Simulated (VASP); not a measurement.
# LaTe (Fm-3m) in VASP: further runs

Runs on LaTe. Level: PBEsol. Tasks: single point, relaxation of cell and atoms.

Program: VASP 6.6.1. These are calculated values, not measurements. Logs are shortened: lines on timing, memory, paths and dates and some standing lists are left out, and cuts for length are marked.

### Step 1. The cell of the first run

Symmetry: Fm-3m, No. 225, cubic system. Conventional cell: a = 6.261 Å, b = 6.261 Å, c = 6.261 Å, α = 90.00°, β = 90.00°, γ = 90.00°. La (site symmetry m-3m) has 6 Te at 3.13 Å within 4.1 Å. Within 4.1 Å of Te (site symmetry m-3m) lie 6 La at 3.13 Å.

### Step 2. Single point, PBEsol

File INCAR:

```
SYSTEM = LaTe
ALGO     = Normal         ! electronic algorithm
EDIFF    = 1E-6           ! SCF threshold, eV
ENCUT    = 520            ! plane-wave cutoff, eV
GGA      = PS             ! functional
ISIF     = 2              ! what is computed and relaxed
ISMEAR   = -1             ! smearing method
LASPH    = .True.         ! aspherical terms in the spheres
LCHARG   = .False.        ! write CHGCAR
LREAL    = .False.        ! projectors in reciprocal space
LWAVE    = .False.        ! write WAVECAR
NBANDS   = 16             ! bands
NELM     = 60             ! most SCF steps
PREC     = Accurate       ! precision mode
SIGMA    = 0.1            ! smearing width, eV
```

File KPOINTS:

```
k-points
0
Gamma
  12 12 12
  0 0 0
```

File POSCAR:

```
LaTe
1.0
    0.0000000000      3.1306026875      3.1306026875
    3.1306026875      0.0000000000      3.1306026875
    3.1306026875      3.1306026875      0.0000000000
La Te
1 1
Direct
    0.0000000000      0.0000000000      0.0000000000
    0.5000000000      0.5000000000      0.5000000000
```

Potentials or basis: VASP PAW PBE potentials, release 64 (La, Te).

The run is started by

```
cat potpaw_PBE.64/La/POTCAR potpaw_PBE.64/Te/POTCAR > POTCAR
mpirun -np 1 vasp_std > vasp.out
```

OUTCAR:

```text
SYSTEM = LaTe
   EDIFF = 1E-6
   ENCUT = 520
   GGA = PS
   ISIF = 2
   ISMEAR = -1
   LASPH = .True.
   LREAL = .False.
   NELM = 60
   PREC = Accurate

 ion  position               nearest neighbor table
   1  0.000  0.000  0.000-   2 3.13   2 3.13   2 3.13   2 3.13   2 3.13   2 3.13
   2  0.500  0.500  0.500-   1 3.13   1 3.13   1 3.13   1 3.13   1 3.13   1 3.13

  LATTYP: Found a face centered cubic cell.
 ALAT       =     6.2612053750

  Lattice vectors:

 A1 = (   0.0000000000,   3.1306026875,   3.1306026875)
 A2 = (   3.1306026875,   0.0000000000,   3.1306026875)
 A3 = (   3.1306026875,   3.1306026875,   0.0000000000)

Analysis of symmetry for initial positions (statically):
=====================================================================
 Subroutine PRICEL returns:
 Original cell was already a primitive cell.

 Routine SETGRP: Setting up the symmetry group for a
 face centered cubic supercell.

 Subroutine GETGRP returns: Found 48 space group operations
 (whereof 48 operations were pure point group operations)
 out of a pool of 48 trial point group operations.

The static configuration has the point symmetry O_h .

Analysis of symmetry for dynamics (positions and initial velocities):
=====================================================================
 Subroutine PRICEL returns:
 Original cell was already a primitive cell.

 Routine SETGRP: Setting up the symmetry group for a
 face centered cubic supercell.

 Subroutine GETGRP returns: Found 48 space group operations
 (whereof 48 operations were pure point group operations)
 out of a pool of 48 trial point group operations.

The dynamic configuration has the point symmetry O_h .

 Subroutine INISYM returns: Found 48 space group operations
 (whereof 48 operations are pure point group operations),
 and found     1 'primitive' translations

----------------------------------------------------------------------------------------

                                     Primitive cell

  volume of cell :      61.3640

  direct lattice vectors                    reciprocal lattice vectors
     0.000000000  3.130602688  3.130602688    -0.159713656  0.159713656  0.159713656
     3.130602688  0.000000000  3.130602688     0.159713656 -0.159713656  0.159713656
     3.130602688  3.130602688  0.000000000     0.159713656  0.159713656 -0.159713656

  length of vectors
     4.427340779  4.427340779  4.427340779     0.276632166  0.276632166  0.276632166

  position of ions in fractional coordinates (direct lattice)
     0.000000000  0.000000000  0.000000000
     0.500000000  0.500000000  0.500000000

  ion indices of the primitive-cell ions
   primitive index   ion index
                 1           1
                 2           2

----------------------------------------------------------------------------------------

 KPOINTS: k-points

Automatic generation of k-mesh.
 Grid dimensions read from file:
 generate k-points for:   12   12   12

 Generating k-lattice:

  Cartesian coordinates                     Fractional coordinates (reciprocal lattice)
    -0.013309471  0.013309471  0.013309471     0.083333333  0.000000000  0.000000000
     0.013309471 -0.013309471  0.013309471     0.000000000  0.083333333  0.000000000
     0.013309471  0.013309471 -0.013309471     0.000000000  0.000000000  0.083333333

  Length of vectors
     0.023052681  0.023052681  0.023052681

  Shift w.r.t. Gamma in fractional coordinates (k-lattice)
     0.000000000  0.000000000  0.000000000

 Subroutine IBZKPT returns following result:
 ===========================================

 Found     72 irreducible k-points:

 Following reciprocal coordinates:
            Coordinates               Weight
  0.000000  0.000000  0.000000      1.000000
  0.083333  0.000000  0.000000      8.000000
  0.166667  0.000000  0.000000      8.000000
  0.250000  0.000000  0.000000      8.000000
  0.333333  0.000000  0.000000      8.000000
  0.416667  0.000000  0.000000      8.000000
[... 16 lines left out ...]
  0.500000  0.166667  0.000000     24.000000
 -0.416667  0.166667  0.000000     24.000000
 [... further k-points ...]
   k-points           NKPTS =     72   k-points in BZ     NKDIM =     72   number of bands    NBANDS=     16
   number of dos      NEDOS =    301   number of ions     NIONS =      2
   total plane-waves  NPLWV =  46656
   dimension x,y,z NGX =    36 NGY =   36 NGZ =   36
   dimension x,y,z NGXF=    72 NGYF=   72 NGZF=   72
   ions per type =               1   1
   NGX,Y,Z   is equivalent  to a cutoff of  13.52, 13.52, 13.52 a.u.
   NGXF,Y,Z  is equivalent  to a cutoff of  27.04, 27.04, 27.04 a.u.
 SYSTEM =  LaTe
   PREC   = accura    normal or accurate (medium, high low for compatibility)
   ISTART =      0    job   : 0-new  1-cont  2-samecut
   ICHARG =      2    charge: 1-file 2-atom 10-const
   ISPIN  =      1    spin polarized calculation?
   LNONCOLLINEAR =      F non collinear calculations
   LSORBIT =      F    spin-orbit coupling
   LASPH  =      T    aspherical Exc in radial PAW
   ENCUT  =  520.0 eV  38.22 Ry    6.18 a.u.   8.23  8.23  8.23*2*pi/ulx,y,z
   NELM   =     60;   NELMIN=  2; NELMDL= -5     # of ELM steps
   EDIFF  = 0.1E-05   stopping-criterion for ELM
   LREAL  =      F    real-space projection
   EDIFFG = 0.1E-04   stopping-criterion for IOM
   NSW    =      0    number of steps for IOM
   IBRION =     -1    ionic relax: 0-MD 1-quasi-New 2-CG
   NFREE  =      0    steps in history (QN), initial steepest desc. (CG)
   ISIF   =      2    stress and relaxation
   ISYM   =      2    0-nonsym 1-usesym 2-fastsym
   POTIM  = 0.5000    time-step for ionic-motion
   TEBEG  =    0.0;   TEEND  =   0.0 temperature during run
   PSTRESS=    0.0 pullay stress
   NELECT =      17.0000    total number of electrons
   NUPDOWN=      -1.0000    fix difference up-down
   EMIN   =  10.00;   EMAX   =-10.00  energy-range for DOS
   EFERMI =   0.00;   METHOD = LEGACY
   ISMEAR =    -1;   SIGMA  =   0.10  broadening in eV -4-tet -1-fermi 0-gaus
   EFERMI_NEDOS =   21; number of points for ismear=-14 and -15
   IALGO  =     38    algorithm
   IMIX   =      4    mixing-type and parameters
     AMIX     =   0.40;   BMIX     =  1.00
     AMIX_MAG =   1.60;   BMIX_MAG =  1.00
  volume/ion in A,a.u.               =      30.68       207.05
  Fermi-wavevector in a.u.,A,eV,Ry     =   1.067218  2.016750 15.496417  1.138954
  Thomas-Fermi vector in A             =   2.202827
   LORBIT       =      0    0 simple, 1 ext, 2 COOP (PROOUT), +10 PAW based schemes
   GGA     = PS    functional components
   LHFCALC =     F    Hartree Fock is set to
   AEXX    =    0.0000 exact exchange contribution
   IVDW    =     0    specifies the selected vdW correction
   LEPSILON=     F    determine dielectric tensor
   LRPA    =     F    only Hartree local field effects (RPA)
 non-spin polarized calculation
  energy-cutoff  :      520.00
  volume of cell :       61.36
 maximum number of plane-waves:      1676
 NGX is ok and might be reduce to    36
   NGX = 17   NGY = 17   NGZ = 17

 number of electron      17.0000001 magnetization

 Free energy of the ion-electron system (eV)
  ---------------------------------------------------
  ext. energy  EPLUGINS =         0.00000000
  ---------------------------------------------------
  free energy    TOTEN  =       -12.04499521 eV

  energy without entropy =      -12.00632598  energy(sigma->0) =      -12.02566059

 E-fermi :   9.0286     XC(G=0): -10.0390

 val. band max:        9.0141555854   @ k =   0.0833   0.0000   0.0000
 cond. band min:       9.0738802275   @ k =  -0.1667   0.2500   0.0833
 fundamental gap:      0.0597246422
 Fermi energy:         9.0285949935

 k-point     1 :       0.0000    0.0000    0.0000
  band No.  band energies     occupation
      1     -24.1094      2.00000
      2      -7.7965      2.00000
      3      -7.7965      2.00000
      4      -7.7965      2.00000
      5      -3.4333      2.00000
      6       6.8205      2.00000
[... 8 lines left out ...]
     15      10.9687      0.00000
     16      10.9687      0.00000

 k-point     2 :       0.0833    0.0000    0.0000
  band No.  band energies     occupation
      1     -24.1071      2.00000
      2      -7.8523      2.00000
      3      -7.7976      2.00000
      4      -7.7976      2.00000
      5      -3.3369      2.00000
      6       6.4617      2.00000
[... 8 lines left out ...]
     15      10.9700      0.00000
     16      10.9769      0.00000

 k-point     3 :       0.1667    0.0000    0.0000
  band No.  band energies     occupation
      1     -24.1006      2.00000
      2      -7.9955      2.00000
      3      -7.8006      2.00000
      4      -7.8006      2.00000
      5      -3.0777      2.00000
      6       5.7015      2.00000
[... 8 lines left out ...]
     15      10.9731      0.00000
     16      11.0035      0.00000

 k-point     4 :       0.2500    0.0000    0.0000
  band No.  band energies     occupation
      1     -24.0916      2.00000
      2      -8.1738      2.00000
      3      -7.8046      2.00000
      4      -7.8046      2.00000
      5      -2.7269      2.00000
      6       4.8967      2.00000
[... 8 lines left out ...]
     15      10.9774      0.00000
     16      11.0556      0.00000
[... 324 lines left out ...]
 k-point    22 :       0.4167    0.1667    0.0000
  band No.  band energies     occupation
      1     -24.0753      2.00000
      2      -8.3198      2.00000
      3      -7.8694      2.00000
      4      -7.8606      2.00000
      5      -2.4304      2.00000
      6       4.2480      2.00000
[... 8 lines left out ...]
     15      10.9469      0.00000
     16      11.1801      0.00000

 k-point    23 :       0.5000    0.1667    0.0000
  band No.  band energies     occupation
      1     -24.0707      2.00000
      2      -8.3876      2.00000
      3      -7.8925      2.00000
      4      -7.8502      2.00000
      5      -2.2763      2.00000
      6       4.0624      2.00000
[... 8 lines left out ...]
     15      10.9411      0.00000
     16      11.2553      0.00000

 k-point    24 :      -0.4167    0.1667    0.0000
  band No.  band energies     occupation
      1     -24.0701      2.00000
      2      -8.3987      2.00000
      3      -7.9133      2.00000
      4      -7.8330      2.00000
      5      -2.2213      2.00000
      6       3.9606      2.00000
[... 8 lines left out ...]
     15      10.9392      0.00000
     16      11.3619      0.00000

 [... further k-points ...]

------------------------ aborting loop because EDIFF is reached ----------------------------------------

  FORCE on cell =-STRESS in cart. coord.  units (eV):
  Direction    XX          YY          ZZ          XY          YZ          ZX
  --------------------------------------------------------------------------------------
  -------------------------------------------------------------------------------------
  Total        1.6747481      1.6747481      1.6747481      0.0000000      0.0000000     -0.0000000
  in kB       43.7266526     43.7266526     43.7266526      0.0000000      0.0000000     -0.0000000
  external PRESSURE =      43.7266526 kB  Pullay stress =       0.0000000 kB

 VOLUME and BASIS-vectors are now :
 -----------------------------------------------------------------------------
  energy-cutoff  :      520.00
  volume of cell :       61.36
      direct lattice vectors                 reciprocal lattice vectors
     0.000000000  3.130602688  3.130602688    -0.159713656  0.159713656  0.159713656
     3.130602688  0.000000000  3.130602688     0.159713656 -0.159713656  0.159713656
     3.130602688  3.130602688  0.000000000     0.159713656  0.159713656 -0.159713656

 POSITION                                       TOTAL-FORCE (eV/Angst)
 -----------------------------------------------------------------------------------
      0.00000      0.00000      0.00000        -0.000000      0.000000     -0.000000
      3.13060      3.13060      3.13060         0.000000     -0.000000      0.000000
 -----------------------------------------------------------------------------------
    total drift:                                0.000000      0.000000      0.000000

  FREE ENERGIE OF THE ION-ELECTRON SYSTEM (eV)
  ---------------------------------------------------
  free  energy   TOTEN  =       -12.0449952071 eV

  energy  without entropy=      -12.0063259800  energy(sigma->0) =      -12.02566059
```

Run time: 63 s. Hardware: 1 thread of Intel Xeon Platinum 8488C (Sapphire Rapids), shared host; peak memory 0.28 GiB.

What came out:

| Item | Value |
| --- | --- |
| Free energy | -12.0450 eV |
| Pressure | 4.4 GPa |
| Band gap on the k mesh | zero (an odd number of electrons rules out a gap without spin polarisation) |

Caveat: the cell stands under pressure; the PAW data sets were made with another functional, which shifts forces and pressure a little; spin-orbit coupling is left out, which moves the levels of the heavy elements.

### Step 3. Relaxation of cell and atoms, PBEsol, target pressure 4.4 GPa, at which the enthalpy is minimised

This run uses another cell than the first one, of 31.50 Å³/atom.

File INCAR:

```
PREC = Accurate
ENCUT = 600
EDIFF = 1E-6
ISMEAR = -1
SIGMA = 0.1
LREAL = F
LASPH = T
NELM = 100
ALGO = Normal
ISIF = 3
LWAVE = F
LCHARG = F
GGA = PS
IBRION = 2
NSW = 80
EDIFFG = -0.005
PSTRESS = 44.0
```

File KPOINTS:

```
Automatic mesh
0
Gamma
  12 12 12
```

File POSCAR:

```
LaTe
1.0
    0.0000000000      3.1581797988      3.1581797988
    3.1581797988      0.0000000000      3.1581797988
    3.1581797988      3.1581797988      0.0000000000
La Te
1 1
Direct
    0.0000000000      0.0000000000      0.0000000000
    0.5000000000      0.5000000000      0.5000000000
```

Potentials or basis: VASP PAW PBE potentials, release 64 (La, Te).

The run is started by

```
cat potpaw_PBE.64/La/POTCAR potpaw_PBE.64/Te/POTCAR > POTCAR
mpirun -np 1 vasp_std > vasp.out
```

Run time: 2.2 min. Hardware: 1 thread of Intel Xeon Platinum 8488C (Sapphire Rapids), shared host; peak memory 0.29 GiB.

The run converged. Its results:

| Item | Value |
| --- | --- |
| Free energy | -12.0452 eV |
| Relaxed volume | 30.68 Å³/atom |
| Relaxed cell | a = 4.427 Å, b = 4.427 Å, c = 4.427 Å, α = 60.00°, β = 60.00°, γ = 60.00° |
| Space group after relaxing (to 0.1 Å) | Fm-3m (No. 225) |
| Energy change on relaxing (the run minimises the enthalpy) | +17.2 meV/atom |
| Ionic steps | 3 |
| Pressure after relaxing | 4.4 GPa |
| Band gap on the k mesh | zero (an odd number of electrons rules out a gap without spin polarisation) |

The path:
| step | energy change (eV) | largest force (eV/Å) | pressure (GPa) | volume (Å³) |
| --- | --- | --- | --- | --- |
| 1 | 0.0000 | 0.0000 | 2.36 | 63.00 |
| 2 | 0.1040 | 0.0000 | 7.18 | 59.42 |
| 3 | 0.0344 | 0.0000 | 4.39 | 61.36 |

Final structure:
```yaml
crystal:
  lattice:
    - [0.00000, 3.13053, 3.13053]
    - [3.13053, 0.00000, 3.13053]
    - [3.13053, 3.13053, 0.00000]
  atoms:
    - { symbol: La, position: [0.00000, 0.00000, 0.00000] }
    - { symbol: Te, position: [0.50000, 0.50000, 0.50000] }
```

Levels at points of the mesh, in eV from the Fermi level:
| k point | band 7 | band 8 | band 9 | band 10 | band 11 | band 12 |
| --- | --- | --- | --- | --- | --- | --- |
| (0.00, 0.00, 0.00) | -2.21 | -2.21 | -0.05 | -0.05 | -0.05 | 0.73 |
| (0.50, 0.00, 0.00) | -4.03 | -4.03 | 0.99 | 1.49 | 1.49 | 1.79 |
| (0.50, 0.50, 0.00) | -2.59 | -2.59 | -1.81 | 1.63 | 1.63 | 1.73 |

Caveat: the cell is relaxed towards a set pressure, so the run minimises the enthalpy, not the energy; the PAW data sets were made with another functional, which shifts forces and pressure a little; spin-orbit coupling is left out, which moves the levels of the heavy elements.
